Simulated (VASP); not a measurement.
Method: PBE GGA with spin-orbit coupling, VASP's PBE PAW potentials (set 64) (plane waves; VASP).

Input for VASP

POSCAR:
```
WC
1
    0.0000000000     2.2919970000     2.2919970000
    2.2919970000     0.0000000000     2.2919970000
    2.2919970000     2.2919970000     0.0000000000
C W
1 1
Direct
  0.0000000000   0.0000000000   0.0000000000
  0.5000000000   0.5000000000   0.5000000000
```

INCAR:
```
SYSTEM = WC
PREC = Accurate
ENCUT = 400
EDIFF = 1E-6
NELM = 100
ALGO = Normal
LREAL = .FALSE.
LASPH = .TRUE.
ISMEAR = -1
SIGMA = 0.05
GGA = PE
LMAXMIX = 6
LWAVE = .FALSE.
LCHARG = .FALSE.
ISIF = 2
LSORBIT = .TRUE.
LNONCOLLINEAR = .TRUE.
MAGMOM = 0.0 0.0 0.0 0.0 0.0 0.0
GGA_COMPAT = .FALSE.
LORBIT = 11
```

KPOINTS:
```
Automatic mesh
0
Gamma
6 6 6
0 0 0
```

POTCAR, in this order: C W_sv (PBE.64 set). Program: vasp_ncl.

Output

OSZICAR:
```
       N       E                     dE             d eps       ncg     rms          rms(c)
DAV:   1     0.158990109855E+03    0.15899E+03   -0.92484E+03   832   0.130E+03
DAV:   2    -0.173255585801E+02   -0.17632E+03   -0.17122E+03   950   0.411E+02
DAV:   3    -0.252326955729E+02   -0.79071E+01   -0.76965E+01  1056   0.857E+01
DAV:   4    -0.253766582078E+02   -0.14396E+00   -0.14180E+00   936   0.111E+01
DAV:   5    -0.253785862003E+02   -0.19280E-02   -0.19266E-02   996   0.136E+00    0.238E+01
DAV:   6    -0.221175304426E+02    0.32611E+01   -0.16551E+01   900   0.342E+01    0.566E+00
DAV:   7    -0.219323680274E+02    0.18516E+00   -0.10277E+00   872   0.796E+00    0.477E+00
DAV:   8    -0.219029191913E+02    0.29449E-01   -0.16918E-01   930   0.364E+00    0.125E+00
DAV:   9    -0.219009171192E+02    0.20021E-02   -0.43956E-03   940   0.601E-01    0.322E-01
DAV:  10    -0.219005876563E+02    0.32946E-03   -0.92336E-04   960   0.273E-01    0.131E-01
DAV:  11    -0.219005548825E+02    0.32774E-04   -0.24161E-04   920   0.203E-01    0.319E-02
DAV:  12    -0.219005540425E+02    0.83992E-06   -0.14711E-05   914   0.415E-02    0.101E-02
DAV:  13    -0.219005537513E+02    0.29128E-06   -0.83407E-07   626   0.120E-02
   1 F= -.21900554E+02 E0= -.21894903E+02  d E =-.113015E-01  mag=     0.0000    -0.0000    -0.0000
```

**OUTCAR**
```
------------------------ aborting loop because EDIFF is reached ----------------------------------------
  FORCE on cell =-STRESS in cart. coord.  units (eV):
  Direction    XX          YY          ZZ          XY          YZ          ZX
  --------------------------------------------------------------------------------------
  Total       -5.4084486     -5.4084486     -5.4084486      0.0000000      0.0000000      0.0000000
  in kB     -359.8414227   -359.8414227   -359.8414227      0.0000000      0.0000000      0.0000000
  external PRESSURE =    -359.8414227 kB  Pullay stress =       0.0000000 kB
  volume of cell :       24.08
      direct lattice vectors                 reciprocal lattice vectors
     0.000000000  2.291997000  2.291997000    -0.218150373  0.218150373  0.218150373
     2.291997000  0.000000000  2.291997000     0.218150373 -0.218150373  0.218150373
     2.291997000  2.291997000  0.000000000     0.218150373  0.218150373 -0.218150373
 POSITION                                       TOTAL-FORCE (eV/Angst)
 -----------------------------------------------------------------------------------
      0.00000      0.00000      0.00000         0.000000      0.000000     -0.000000
      2.29200      2.29200      2.29200        -0.000000     -0.000000      0.000000
 -----------------------------------------------------------------------------------
    total drift:                               -0.000000     -0.000000     -0.000000
  FREE ENERGIE OF THE ION-ELECTRON SYSTEM (eV)
  ---------------------------------------------------
  free  energy   TOTEN  =       -21.9005537513 eV

  energy  without entropy=      -21.8892522323  energy(sigma->0) =      -21.89490299

 total charge

# of ion       s       p       d       tot
------------------------------------------
    1        0.850   1.480   0.000   2.330
    2        2.281   6.275   3.228  11.783
--------------------------------------------------
tot          3.131   7.755   3.228  14.114

 magnetization (x)

# of ion       s       p       d       tot
------------------------------------------
    1        0.000  -0.000   0.000  -0.000
    2       -0.000   0.000  -0.000  -0.000
--------------------------------------------------
tot         -0.000   0.000  -0.000  -0.000

 magnetization (y)

# of ion       s       p       d       tot
------------------------------------------
    1        0.000  -0.000   0.000  -0.000
    2        0.000  -0.000  -0.000  -0.000
--------------------------------------------------
tot          0.000  -0.000  -0.000  -0.000

 magnetization (z)

# of ion       s       p       d       tot
------------------------------------------
    1        0.000  -0.000   0.000  -0.000
    2        0.000  -0.000   0.000  -0.000
--------------------------------------------------
tot          0.000  -0.000   0.000  -0.000

 Ion:    1  E_soc:     -0.0002217

 Ion:    2  E_soc:     -1.5165578
```
(Selected blocks of OUTCAR.)

At this cut-off the stress carries a Pulay error, which pulls relaxed volumes low.

The structure was generated: WC was put into an ordered model structure, which need not be its known phase. The cell was not relaxed at this level. The k-mesh is coarse (spacing up to 0.40 per Å, 2π included), so the numbers may not be converged in it. The run is one of a series of settings (GGA_COMPAT = .FALSE., LNONCOLLINEAR = .TRUE., LSORBIT = .TRUE., MAGMOM = 0.0 0.0 0.0 0.0 0.0 0.0, program vasp_ncl against the base run), some of them coarse on purpose. VASP warned that the highest band is occupied, so more bands are needed.
